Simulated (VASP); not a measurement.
# Li16O7 (a cell with a defect) in VASP: single point with LDA

Aim: the single point of Li16O7 (a cell with a defect) with LDA.

Everything below comes from runs of VASP 6.6.1. Logs are shortened: lines on timing, memory, paths and dates and some standing lists are left out, and cuts for length are marked.

### Step 1. Starting point

The cell holds a defect, 23 atoms: a = 6.355 Å, b = 6.355 Å, c = 6.355 Å, α = 60.00°, β = 60.00°, γ = 60.00°.

The cell was built by a generator and needn't be a form met in nature.

### Step 2. Single point, LDA, collinear spin, twin_end start

INCAR reads:

```
SYSTEM = Li16O7
PREC = Accurate
ENCUT = 520
EDIFF = 1E-6
ISMEAR = -1
SIGMA = 0.01
LREAL = Auto
LASPH = .True.
NELM = 150
ALGO = Normal
ISIF = 2
LWAVE = .False.
LCHARG = .True.
ISPIN = 2
MAGMOM = 0.02 0 0.02 0 0.02 0 0 0.02 0.02 0 0 0.02 0 0.02 0 0.02 0 -0.01 -0.01 -0.01 -0.01 -0.01 -0.01
LORBIT = 11
NUPDOWN = 1.0
GGA = CA
LELF = .True.
LVHAR = .True.
NELECT = 89.0
NBANDS = 66
```

KPOINTS reads:

```
regular mesh
0
Gamma
  1 1 1
  0 0 0
```

POSCAR reads:

```
Li16O7
1.0
    0.0000000000      4.4939078800      4.4939078800
    4.4939078800      0.0000000000      4.4939078800
    4.4939078800      4.4939078800      0.0000000000
Li O
16 7
Direct
    0.3645650670      0.3645921330      0.3636636600
    0.1225904036      0.1226433852      0.1217346741
    0.3645988881      0.3645571072      0.9061354052
    0.1226432084      0.1225780944      0.6320115661
    0.3646875359      0.9071518030      0.3635518150
    0.1227469880      0.6330183751      0.1215875103
    0.3674800299      0.8779463485      0.8767969557
    0.0933724906      0.6359289495      0.6348538639
    0.9071754918      0.3646592536      0.3635805228
    0.6330160904      0.1227521967      0.1216203940
    0.8779245679      0.3674633788      0.8767697472
    0.6359510653      0.0933817169      0.6348027676
    0.8778298821      0.8777561988      0.3664834609
    0.6358548191      0.6358309231      0.0923507123
    0.8777603829      0.8778024384      0.8769118299
    0.6358381580      0.6358640013      0.6349427655
    0.0002551977      0.0002466351     -0.0007502457
    0.0002924912      0.0002658442      0.4992204828
    0.0002464040      0.5002569529     -0.0007621837
    0.0002177965      0.5002661008      0.4992686261
    0.5002724574      0.0002250307     -0.0007924923
    0.5002685423      0.0002421320      0.4992425308
    0.5002168139      0.5002177987     -0.0007331389
```

Potentials or basis: VASP PAW LDA potentials, release 64 (Li_sv, O).

Command:

```bash
$ cat potpaw_LDA.64/Li_sv/POTCAR potpaw_LDA.64/O/POTCAR > POTCAR
$ mpirun -np 1 vasp_gam > vasp.out
```

OUTCAR:

```text
SYSTEM = Li16O7
   PREC = Accurate
   ENCUT = 520
   EDIFF = 1E-6
   ISMEAR = -1
   LREAL = Auto
   LASPH = .True.
   NELM = 150
   ISIF = 2
   ISPIN = 2
   LORBIT = 11
   NUPDOWN = 1.0
   GGA = CA
   NELECT = 89.0

 ion  position               nearest neighbor table
   1  0.365  0.365  0.364-  20 1.90  22 1.90  23 1.90  10 2.18   6 2.18   4 2.18  12 2.44   8 2.44
                            14 2.44
   2  0.123  0.123  0.122-  17 1.91  18 1.96  19 1.96  21 1.96   9 2.18   3 2.18   5 2.18  11 2.20
                             7 2.20  13 2.20
   3  0.365  0.365  0.906-  21 1.90  19 1.90  23 1.90  10 2.18   2 2.18   6 2.18   8 2.44  12 2.44
                            16 2.44
   4  0.123  0.123  0.632-  17 1.91  18 1.96  22 1.96  20 1.96   5 2.18   9 2.18   1 2.18   7 2.20
                            11 2.20  15 2.20
   5  0.365  0.907  0.364-  21 1.90  22 1.90  18 1.90   4 2.18   2 2.18  10 2.18  14 2.44   8 2.44
                            16 2.44
   6  0.123  0.633  0.122-  17 1.91  23 1.96  19 1.96  20 1.96   1 2.18   3 2.18   9 2.18  13 2.20
                             7 2.20  15 2.20
   7  0.367  0.878  0.877-  17 1.91  21 1.96  22 1.96  23 1.96  12 2.18  14 2.18  16 2.18   4 2.20
                             2 2.20   6 2.20
   8  0.093  0.636  0.635-  18 1.90  19 1.90  20 1.90  13 2.18  11 2.18  15 2.18   3 2.44   1 2.44
                             5 2.44
   9  0.907  0.365  0.364-  20 1.90  19 1.90  18 1.90   2 2.18   4 2.18   6 2.18  12 2.44  14 2.44
[... 25 lines left out ...]
  22  0.500  0.000  0.499-   1 1.90   5 1.90  16 1.90  12 1.90   7 1.96  13 1.96  10 1.96   4 1.96

  23  0.500  0.500  0.999-  16 1.90  14 1.90   1 1.90   3 1.90  10 1.96   6 1.96  11 1.96   7 1.96

  LATTYP: Found a face centered cubic cell.
 ALAT       =     8.9878157600

  Lattice vectors:

 A1 = (   0.0000000000,   4.4939078800,   4.4939078800)
 A2 = (   4.4939078800,   0.0000000000,   4.4939078800)
 A3 = (   4.4939078800,   4.4939078800,   0.0000000000)

Analysis of symmetry for initial positions (statically):
=====================================================================
 Subroutine PRICEL returns:
 Original cell was already a primitive cell.

 Routine SETGRP: Setting up the symmetry group for a
 face centered cubic supercell.

 Subroutine GETGRP returns: Found  1 space group operations
 (whereof  1 operations were pure point group operations)
 out of a pool of 48 trial point group operations.

The static configuration has the point symmetry C_1 .

Analysis of symmetry for dynamics (positions and initial velocities):
=====================================================================
 Subroutine PRICEL returns:
 Original cell was already a primitive cell.

 Routine SETGRP: Setting up the symmetry group for a
 face centered cubic supercell.

 Subroutine GETGRP returns: Found  1 space group operations
 (whereof  1 operations were pure point group operations)
 out of a pool of 48 trial point group operations.

The dynamic configuration has the point symmetry C_1 .

Analysis of structural, dynamic, and magnetic symmetry:
=====================================================================
 Subroutine PRICEL returns:
 Original cell was already a primitive cell.

 Routine SETGRP: Setting up the symmetry group for a
 face centered cubic supercell.

 Subroutine GETGRP returns: Found  1 space group operations
 (whereof  1 operations were pure point group operations)
 out of a pool of 48 trial point group operations.

The overall configuration has the point symmetry C_1 .

 Subroutine INISYM returns: Found  1 space group operations
 (whereof  1 operations are pure point group operations),
 and found     1 'primitive' translations

----------------------------------------------------------------------------------------

                                     Primitive cell

  volume of cell :     181.5108

  direct lattice vectors                    reciprocal lattice vectors
     0.000000000  4.493907880  4.493907880    -0.111261738  0.111261738  0.111261738
     4.493907880  0.000000000  4.493907880     0.111261738 -0.111261738  0.111261738
     4.493907880  4.493907880  0.000000000     0.111261738  0.111261738 -0.111261738

  length of vectors
     6.355345472  6.355345472  6.355345472     0.192710983  0.192710983  0.192710983

  position of ions in fractional coordinates (direct lattice)
     0.364565067  0.364592133  0.363663660
     0.122590404  0.122643385  0.121734674
     0.364598888  0.364557107  0.906135405
     0.122643208  0.122578094  0.632011566
     0.364687536  0.907151803  0.363551815
     0.122746988  0.633018375  0.121587510
[... 15 lines left out ...]
     0.500268542  0.000242132  0.499242531
     0.500216814  0.500217799  0.999266861

  ion indices of the primitive-cell ions
   primitive index   ion index
[... 40 lines left out ...]
     0.192710983  0.192710983  0.192710983

  Shift w.r.t. Gamma in fractional coordinates (k-lattice)
     0.000000000  0.000000000  0.000000000

 Subroutine IBZKPT returns following result:
 ===========================================

 Found      1 irreducible k-points:

 Following reciprocal coordinates:
            Coordinates               Weight
  0.000000  0.000000  0.000000      1.000000
   k-points           NKPTS =      1   k-points in BZ     NKDIM =      1   number of bands    NBANDS=     66
   number of dos      NEDOS =    301   number of ions     NIONS =     23
   total plane-waves  NPLWV = 110592
   dimension x,y,z NGX =    48 NGY =   48 NGZ =   48
   dimension x,y,z NGXF=    96 NGYF=   96 NGZF=   96
   ions per type =              16   7
   NGX,Y,Z   is equivalent  to a cutoff of  12.56, 12.56, 12.56 a.u.
   NGXF,Y,Z  is equivalent  to a cutoff of  25.11, 25.11, 25.11 a.u.
 SYSTEM =  Li16O7
   PREC   = accura    normal or accurate (medium, high low for compatibility)
   ISTART =      0    job   : 0-new  1-cont  2-samecut
   ICHARG =      2    charge: 1-file 2-atom 10-const
   ISPIN  =      2    spin polarized calculation?
   LNONCOLLINEAR =      F non collinear calculations
   LSORBIT =      F    spin-orbit coupling
   LASPH  =      T    aspherical Exc in radial PAW
   ENCUT  =  520.0 eV  38.22 Ry    6.18 a.u.  11.82 11.82 11.82*2*pi/ulx,y,z
   NELM   =    150;   NELMIN=  2; NELMDL= -5     # of ELM steps
   EDIFF  = 0.1E-05   stopping-criterion for ELM
   LREAL  =      T    real-space projection
   EDIFFG = 0.1E-04   stopping-criterion for IOM
   NSW    =      0    number of steps for IOM
   IBRION =     -1    ionic relax: 0-MD 1-quasi-New 2-CG
   NFREE  =      0    steps in history (QN), initial steepest desc. (CG)
   ISIF   =      2    stress and relaxation
   ISYM   =      2    0-nonsym 1-usesym 2-fastsym
   POTIM  = 0.5000    time-step for ionic-motion
   TEBEG  =    0.0;   TEEND  =   0.0 temperature during run
   PSTRESS=    0.0 pullay stress
   NELECT =      89.0000    total number of electrons
   NUPDOWN=       1.0000    fix difference up-down
   EMIN   =  10.00;   EMAX   =-10.00  energy-range for DOS
   EFERMI =   0.00;   METHOD = LEGACY
   ISMEAR =    -1;   SIGMA  =   0.01  broadening in eV -4-tet -1-fermi 0-gaus
   EFERMI_NEDOS =   21; number of points for ismear=-14 and -15
   IALGO  =     38    algorithm
   IMIX   =      4    mixing-type and parameters
     AMIX     =   0.40;   BMIX     =  1.00
     AMIX_MAG =   1.60;   BMIX_MAG =  1.00
  volume/ion in A,a.u.               =       7.89        53.26
  Fermi-wavevector in a.u.,A,eV,Ry     =   1.290934  2.439511 22.674249  1.666510
  Thomas-Fermi vector in A             =   2.422735
   LORBIT       =     11    0 simple, 1 ext, 2 COOP (PROOUT), +10 PAW based schemes
   GGA     = CA    functional components
   LHFCALC =     F    Hartree Fock is set to
   AEXX    =    0.0000 exact exchange contribution
   IVDW    =     0    specifies the selected vdW correction
   LEPSILON=     F    determine dielectric tensor
   LRPA    =     F    only Hartree local field effects (RPA)
 spin polarized calculation
  energy-cutoff  :      520.00
  volume of cell :      181.51
 maximum number of plane-waves:      2455
 NGX is ok and might be reduce to    48
   NGX = 23   NGY = 23   NGZ = 23

 number of electron      89.0000071 magnetization       0.9999990

 Free energy of the ion-electron system (eV)
  ---------------------------------------------------
  ext. energy  EPLUGINS =         0.00000000
  ---------------------------------------------------
  free energy    TOTEN  =      -115.63525543 eV

  energy without entropy =     -115.63525543  energy(sigma->0) =     -115.63525543

 E-fermi :   1.8247     XC(G=0): -10.1636

 val. band max:        2.5583932702   @ k =   0.0000   0.0000   0.0000
 cond. band min:       3.6822347293   @ k =   0.0000   0.0000   0.0000
 fundamental gap:      1.1238414591
 Fermi energy:         2.8278447781

 spin component 1

 k-point     1 :       0.0000    0.0000    0.0000
  band No.  band energies     occupation
      1     -40.4295      1.00000
      2     -40.2745      1.00000
      3     -40.2744      1.00000
      4     -40.2742      1.00000
      5     -40.2582      1.00000
      6     -40.2386      1.00000
[... 48 lines left out ...]
     55      12.0174      0.00000
     56      12.0175      0.00000
 Fermi energy:         1.8247220450

 spin component 2

 k-point     1 :       0.0000    0.0000    0.0000
  band No.  band energies     occupation
      1     -40.4005      1.00000
      2     -40.2365      1.00000
      3     -40.2365      1.00000
      4     -40.2363      1.00000
      5     -40.2251      1.00000
      6     -40.2013      1.00000
[... 48 lines left out ...]
     55      12.1309      0.00000
     56      12.1310      0.00000
 [bands above 56 left out]

------------------------ aborting loop because EDIFF is reached ----------------------------------------

  FORCE on cell =-STRESS in cart. coord.  units (eV):
  Direction    XX          YY          ZZ          XY          YZ          ZX
  --------------------------------------------------------------------------------------
  -------------------------------------------------------------------------------------
  Total       -0.1409706     -0.1402322     -0.1406584     -0.0159892      0.0155583      0.0172615
  in kB       -1.2443331     -1.2378151     -1.2415776     -0.1411350      0.1373311      0.1523659
  external PRESSURE =      -1.2412419 kB  Pullay stress =       0.0000000 kB

 VOLUME and BASIS-vectors are now :
 -----------------------------------------------------------------------------
  energy-cutoff  :      520.00
  volume of cell :      181.51
      direct lattice vectors                 reciprocal lattice vectors
     0.000000000  4.493907880  4.493907880    -0.111261738  0.111261738  0.111261738
     4.493907880  0.000000000  4.493907880     0.111261738 -0.111261738  0.111261738
     4.493907880  4.493907880  0.000000000     0.111261738  0.111261738 -0.111261738

 POSITION                                       TOTAL-FORCE (eV/Angst)
 -----------------------------------------------------------------------------------
      3.27271      3.27259      3.27677        -0.104048     -0.104322     -0.106498
      1.09821      1.09797      1.10206        -0.077504     -0.077100     -0.075028
      5.71038      5.71056      3.27676         0.105522      0.105498     -0.105297
      3.39106      3.39135      1.10200         0.072705      0.072650     -0.072705
      5.71043      3.27264      5.71553         0.108401     -0.104573      0.103628
      3.39113      1.09802      3.39634         0.074795     -0.077399      0.077032
[... 15 lines left out ...]
      2.24464      4.49171      2.24925         0.000239     -0.000516     -0.000061
      6.73855      6.73854      4.49586         0.000281      0.000455      0.000360
 -----------------------------------------------------------------------------------
    total drift:                                0.016959      0.016072     -0.020912

  FREE ENERGIE OF THE ION-ELECTRON SYSTEM (eV)
  ---------------------------------------------------
  free  energy   TOTEN  =      -115.6352554273 eV

  energy  without entropy=     -115.6352554273  energy(sigma->0) =     -115.63525543

 total charge

# of ion       s       p       d       tot
------------------------------------------
    1        2.040   0.119   0.000   2.159
    2        2.037   0.121   0.000   2.158
    3        2.040   0.119   0.000   2.159
    4        2.037   0.121   0.000   2.158
    5        2.040   0.119   0.000   2.159
    6        2.037   0.121   0.000   2.158
[... 15 lines left out ...]
   22        1.513   3.537   0.000   5.050
   23        1.513   3.537   0.000   5.050
--------------------------------------------------
tot         43.209  26.707   0.000  69.916

 magnetization (x)

# of ion       s       p       d       tot
------------------------------------------
    1        0.005   0.013   0.000   0.018
    2        0.000   0.001   0.000   0.001
    3        0.005   0.013   0.000   0.018
    4        0.000   0.001   0.000   0.001
    5        0.005   0.013   0.000   0.018
    6        0.000   0.001   0.000   0.001
[... 15 lines left out ...]
   22        0.001  -0.010   0.000  -0.010
   23        0.001  -0.010   0.000  -0.010
--------------------------------------------------
tot          0.050   0.047   0.000   0.097
```

It took 92 s on 1 thread of AMD EPYC 7R43 (Zen 3), shared host; peak memory 0.21 GiB.

What came out:

```
Free energy                                           : -115.6353 eV
Largest force                                         : 0.183 eV/Å
Net moment                                            : 1.00 μB per cell
Valence electrons inside the program's atomic spheres : Li 2.16; O 5.08, 5.05
```

Forces on the atoms (eV/Å):
```
Li  -0.104 -0.104 -0.106
Li  -0.078 -0.077 -0.075
Li   0.106  0.105 -0.105
Li   0.073  0.073 -0.073
Li   0.108 -0.105  0.104
Li   0.075 -0.077  0.077
Li   0.072 -0.076 -0.074
Li   0.108 -0.100 -0.109
Li  -0.104  0.107  0.104
Li  -0.077  0.075  0.077
Li  -0.076  0.073 -0.073
Li  -0.100  0.108 -0.109
Li  -0.077 -0.078  0.079
Li  -0.106 -0.105  0.106
Li   0.074  0.074  0.077
Li   0.108  0.108  0.100
O    0.000  0.000  0.000
O    0.000  0.000  0.000
O    0.000  0.000  0.000
O   -0.001  0.001  0.000
O    0.001  0.000  0.000
O    0.000 -0.001  0.000
O    0.000  0.000  0.000
```

Caveat: the cell carries a net charge on a neutralising background, which shifts energy and pressure; the cell is charged against a uniform background, so pressure and absolute levels hang on convention; the cutoff is under 1.25 times the usual one of these potentials, so pressure, stress and relaxed cells hold a basis-set (Pulay) error; the total moment is fixed, so each spin has its own Fermi level.
